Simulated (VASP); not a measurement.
A 71-atom supercell of AlN (wurtzite) holds Al vacancy in charge state +2. It is relaxed twice, with the total moment held at 1 and at 3 μB. Computed with PBE GGA, VASP's PBE PAW potentials (set 64) (plane waves; VASP). Run with PREC = Normal, LREAL = Auto, ISYM = 0, NELECT = 283.0, EDIFF = 1E-5, 400 eV cut-off, 1×1×1 Γ-centred mesh, Gaussian smearing of 0.050 eV, potentials Al N.

The cell is charged, with a uniform compensating background. The supercell is sampled at Γ alone, which is coarse: total energies, pressure and levels can be off, energies of defects by several tenths of an eV.

Q: Which spin state lies lower, and by how much?

A: The state with 3 μB lies lower, by 0.03 eV. That is within the error of the method.

The cell is a supercell with a defect, built from AlN (wurtzite).
